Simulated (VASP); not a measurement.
PbS (relaxed from the rock salt structure, space group Fm-3m) is relaxed at rising pressure, each step from the one before. Symmetry mostly holds the structure type, and other phases were not tried. The mesh follows the cell, and a change of mesh leaves a small step in the series.

```cif
data_PbS
_chemical_formula_sum 'Pb1 S1'
_space_group_name_H-M_alt 'P 1'
_space_group_IT_number 1
_cell_length_a 4.17159
_cell_length_b 4.17159
_cell_length_c 4.17159
_cell_angle_alpha 60.000
_cell_angle_beta 60.000
_cell_angle_gamma 60.000
loop_
_space_group_symop_operation_xyz
  'x, y, z'
loop_
_atom_site_label
_atom_site_type_symbol
_atom_site_fract_x
_atom_site_fract_y
_atom_site_fract_z
_atom_site_occupancy
Pb1 Pb 0.00000 0.00000 0.00000 1
S1 S 0.50000 0.50000 0.50000 1
```

Calculation: PBEsol GGA, VASP's PBE PAW potentials (set 64) (plane waves; VASP). Run with 500 eV cut-off, 8×8×8 Γ-centred mesh, Gaussian smearing of 0.050 eV, potentials Pb_d S.

```tsv
P (GPa)	V (Å³/atom)	H − H(0) (eV/atom)	space group	k-mesh
0	25.67	0.000	Fm-3m	8×8×8
5	23.88	0.773	Fm-3m	8×8×8
10	22.58	1.497	Fm-3m	8×8×8
20	(withheld)	(withheld)	Fm-3m	8×8×8
30	19.43	4.103	Fm-3m	9×9×9
45	(withheld)	(withheld)	Fm-3m	9×9×9
```

Complete the blanks.

- 20, V (Å³/atom): 20.74
- 20, H − H(0) (eV/atom): 2.845
- 45, V (Å³/atom): 17.96
- 45, H − H(0) (eV/atom): 5.852

Pressures at which the relaxation failed are left out.

Rock salt (Fm-3m) is the known phase of PbS at ambient pressure (galena). Under pressure real PbS changes to other structures, so the compressed rows follow rock salt beyond its range of stability.
